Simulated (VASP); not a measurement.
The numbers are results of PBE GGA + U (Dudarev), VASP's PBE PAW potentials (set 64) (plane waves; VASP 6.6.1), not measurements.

VASP input:

INCAR:
```
ALGO=Normal
EDIFF=1E-6
ENCUT=400
GGA=PE
ISIF=2
ISMEAR=1
LASPH=.TRUE.
LCHARG=.FALSE.
LDAU=.TRUE.
LDAUJ=0 0
LDAUL=-1 2
LDAUPRINT=1
LDAUTYPE=2
LDAUU=0 2.0
LMAXMIX=6
LORBIT=10
LREAL=.FALSE.
LWAVE=.FALSE.
NELM=100
PREC=Accurate
SIGMA=0.1
SYSTEM=WSi2
```

File KPOINTS:
```
Regular mesh
0
G
 12 12 12
```

**POSCAR**
```
WSi2
7.9301240
 -0.2037043809   0.2060725658   0.5000000000
  0.2037043809  -0.2060725658   0.5000000000
  0.2037043809   0.2060725658  -0.5000000000
Si W
2 1
direct
  0.6650000000   0.6650000000   0.0000000000
  0.3350000000   0.3350000000   0.0000000000
  0.0000000000   0.0165870000   0.0165870000
```

POTCAR, in this order: Si W_sv (PBE.64 set). Program: vasp_std.

The resulting files:

### OUTCAR
```
 ion  position               nearest neighbor table
   1  0.665  0.665  0.000-   3 2.61   3 2.61   2 2.62   3 2.66   2 2.66   2 2.66   2 2.66   2 2.66
                             3 2.68   3 2.68
   2  0.335  0.335  0.000-   3 2.61   3 2.61   1 2.62   3 2.66   1 2.66   1 2.66   1 2.66   1 2.66
                             3 2.68   3 2.68
   3  0.000  0.017  0.017-   1 2.61   2 2.61   2 2.61   1 2.61   1 2.66   2 2.66   1 2.68   1 2.68
                             2 2.68   2 2.68
  LATTYP: Found a body centered orthorhombic cell.
 ALAT       =     3.2308020000
 B/A-ratio  =     1.0116255964
 C/A-ratio  =     2.4545372945
 Subroutine PRICEL returns:
 Original cell was already a primitive cell.
 Subroutine GETGRP returns: Found  4 space group operations
The static configuration has the point symmetry C_2v.
The dynamic configuration has the point symmetry C_2v.
 Subroutine INISYM returns: Found  4 space group operations
 Subroutine IBZKPT returns following result:
 Found    280 irreducible k-points:

 Following reciprocal coordinates:
            Coordinates               Weight
  0.000000  0.000000  0.000000      1.000000
  0.083333  0.000000 -0.000000      4.000000
  0.166667  0.000000  0.000000      4.000000
  0.250000 -0.000000  0.000000      4.000000
  0.333333 -0.000000  0.000000      4.000000
  0.416667 -0.000000  0.000000      4.000000
  0.500000 -0.000000  0.000000      2.000000
 -0.000000  0.083333  0.000000      4.000000
  0.083333  0.083333  0.000000      8.000000
  0.166667  0.083333  0.000000      8.000000
  0.250000  0.083333  0.000000      8.000000
  0.333333  0.083333  0.000000      8.000000
  0.416667  0.083333  0.000000      8.000000
  0.500000  0.083333 -0.000000      8.000000
 -0.416667  0.083333 -0.000000      8.000000
 -0.333333  0.083333 -0.000000      8.000000
 -0.250000  0.083333  0.000000      8.000000
 -0.166667  0.083333  0.000000      8.000000
 -0.083333  0.083333  0.000000      4.000000
 -0.000000  0.166667  0.000000      4.000000
  0.083333  0.166667  0.000000      8.000000
  0.166667  0.166667  0.000000      8.000000
  0.250000  0.166667  0.000000      8.000000
  0.333333  0.166667  0.000000      8.000000
  0.416667  0.166667  0.000000      8.000000
  0.500000  0.166667  0.000000      8.000000
 -0.416667  0.166667 -0.000000      8.000000
 -0.333333  0.166667 -0.000000      8.000000
 -0.250000  0.166667  0.000000      8.000000
 -0.166667  0.166667  0.000000      4.000000
 -0.083333  0.166667  0.000000      8.000000
 -0.000000  0.250000  0.000000      4.000000
  0.083333  0.250000  0.000000      8.000000
  0.166667  0.250000  0.000000      8.000000
  0.250000  0.250000  0.000000      8.000000
  0.333333  0.250000  0.000000      8.000000
  0.416667  0.250000  0.000000      8.000000
  0.500000  0.250000  0.000000      8.000000
 -0.416667  0.250000 -0.000000      8.000000
 -0.333333  0.250000 -0.000000      8.000000
   k-points           NKPTS =    280   k-points in BZ     NKDIM =    280   number of bands    NBANDS=     15
   number of dos      NEDOS =    301   number of ions     NIONS =      3
   total plane-waves  NPLWV =  27000
   dimension x,y,z NGX =    30 NGY =   30 NGZ =   30
   dimension x,y,z NGXF=    60 NGYF=   60 NGZF=   60
   ions per type =               2   1
   PREC   = accura    normal or accurate (medium, high low for compatibility)
   ISTART =      0    job   : 0-new  1-cont  2-samecut
   ICHARG =      2    charge: 1-file 2-atom 10-const
   ISPIN  =      1    spin polarized calculation?
   LNONCOLLINEAR =      F non collinear calculations
   LSORBIT =      F    spin-orbit coupling
   INIWAV =      1    electr: 0-lowe 1-rand  2-diag
...
```

File OSZICAR:
```
       N       E                     dE             d eps       ncg     rms          rms(c)
DAV:   1     0.108782970927E+03    0.10878E+03   -0.96286E+03  8416   0.122E+03
DAV:   2    -0.200376459295E+02   -0.12882E+03   -0.12718E+03  9744   0.317E+02
DAV:   3    -0.235162887632E+02   -0.34786E+01   -0.33926E+01 11305   0.463E+01
DAV:   4    -0.235414536184E+02   -0.25165E-01   -0.25124E-01  9534   0.458E+00
DAV:   5    -0.235417888085E+02   -0.33519E-03   -0.33513E-03 11536   0.514E-01    0.235E+01
DAV:   6    -0.226126133009E+02    0.92918E+00   -0.61076E+00 10108   0.178E+01    0.729E+00
DAV:   7    -0.225438316903E+02    0.68782E-01   -0.34640E-01  9660   0.364E+00    0.428E+00
DAV:   8    -0.225249574867E+02    0.18874E-01   -0.53952E-02 11060   0.191E+00    0.324E-01
DAV:   9    -0.225249423547E+02    0.15132E-04   -0.14967E-03  9996   0.318E-01    0.200E-01
DAV:  10    -0.225250371666E+02   -0.94812E-04   -0.48592E-04 10857   0.212E-01    0.393E-02
DAV:  11    -0.225250295865E+02    0.75800E-05   -0.48713E-05 10514   0.575E-02    0.154E-02
DAV:  12    -0.225250293917E+02    0.19480E-06   -0.20468E-06  7593   0.110E-02
   1 F= -.22525029E+02 E0= -.22524972E+02  d E =-.173535E-03
```

### OUTCAR
```
------------------------ aborting loop because EDIFF is reached ----------------------------------------
  FORCE on cell =-STRESS in cart. coord.  units (eV):
  Direction    XX          YY          ZZ          XY          YZ          ZX
  --------------------------------------------------------------------------------------
  Total       -0.0966014     -0.9132541     -0.8482563      0.0000000      0.0000000      0.0000000
  in kB       -3.6966073    -34.9471475    -32.4599016      0.0000000      0.0000000      0.0000000
  external PRESSURE =     -23.7012188 kB  Pullay stress =       0.0000000 kB
  volume of cell :       41.87
      direct lattice vectors                 reciprocal lattice vectors
    -1.615401000  1.634181000  3.965062000     0.000000000  0.305963660  0.126101433
     1.615401000 -1.634181000  3.965062000     0.309520670  0.000000000  0.126101433
     1.615401000  1.634181000 -3.965062000     0.309520670  0.305963660  0.000000000
 POSITION                                       TOTAL-FORCE (eV/Angst)
 -----------------------------------------------------------------------------------
      0.00000      0.00000      5.27353         0.256111      0.000000      0.037738
      0.00000      0.00000      2.65659         0.256111      0.000000     -0.037738
      0.05359      0.00000      0.00000        -0.512221     -0.000000     -0.000000
 -----------------------------------------------------------------------------------
    total drift:                                0.000067      0.000000      0.000000
  FREE ENERGIE OF THE ION-ELECTRON SYSTEM (eV)
  ---------------------------------------------------
  free  energy   TOTEN  =       -22.5250293917 eV

  energy  without entropy=      -22.5248558564  energy(sigma->0) =      -22.52497155

 total charge

# of ion       s       p       d       tot
------------------------------------------
    1        0.737   0.871   0.000   1.608
    2        0.737   0.871   0.000   1.608
    3        2.313   6.293   3.494  12.100
--------------------------------------------------
tot          3.788   8.035   3.494  15.317
```
(Selected blocks of OUTCAR.)

**OUTCAR**
```
 val. band max:       11.5224757252   @ k =  -0.4167   0.5000   0.3333

 cond. band min:      11.5636726486   @ k =  -0.4167  -0.4167   0.3333


 Fermi energy:        11.5480821822

 k-point     1 :       0.0000    0.0000    0.0000
  band No.  band energies     occupation
      1     -62.6392      2.00000
      2     -26.8683      2.00000
      3     -26.8460      2.00000
      4     -26.8356      2.00000
      5      -2.2999      2.00000
      6       4.9090      2.00000
      7       7.6748      2.00000
      8       8.5191      2.00000
      9       8.6726      2.00000
     10       8.9085      2.00000
     11      12.0918     -0.00000
     12      14.0067      0.00000
     13      14.3525      0.00000
     14      14.5623      0.00000
     15      14.5636      0.00000

 k-point     2 :       0.0833    0.0000   -0.0000
  band No.  band energies     occupation
      1     -62.6388      2.00000
      2     -26.8804      2.00000
      3     -26.8451      2.00000
      4     -26.8346      2.00000
      5      -2.1724      2.00000
      6       4.9016      2.00000
      7       7.3379      2.00000
      8       8.4902      2.00000
      9       8.8141      2.00000
     10       9.0017      2.00000
     11      11.6375     -0.02065
     12      13.6507      0.00000
     13      13.9692      0.00000
     14      14.8908      0.00000
     15      15.1161      0.00000

 k-point     3 :       0.1667    0.0000    0.0000
  band No.  band energies     occupation
      1     -62.6378      2.00000
      2     -26.9132      2.00000
      3     -26.8426      2.00000
      4     -26.8316      2.00000
      5      -1.7958      2.00000
      6       4.8236      2.00000
      7       6.7165      2.00000
      8       8.2939      2.00000
      9       9.0240      2.00000
     10       9.2491      2.00000
     11      10.8578      2.00000
     12      12.9209     -0.00000
     13      13.6321      0.00000
     14      15.5776      0.00000
     15      15.8952      0.00000
...
```

Unless said otherwise, spin-orbit coupling is left out, though it shifts the bands of the heavy elements here.

The compound is WSi2 in a distorted form of the tetragonal MoSi2 type structure: the cell is strained to orthorhombic and the W atom is moved off its symmetric site (space group Imm2), hence the large forces and the uneven stress. The cell was not relaxed at this level. The run is one of a series of settings (LDAU = .TRUE., LDAUJ = 0 0, LDAUL = -1 2, LDAUTYPE = 2, LDAUU = 0 2.0 against the base run), some of them coarse on purpose.
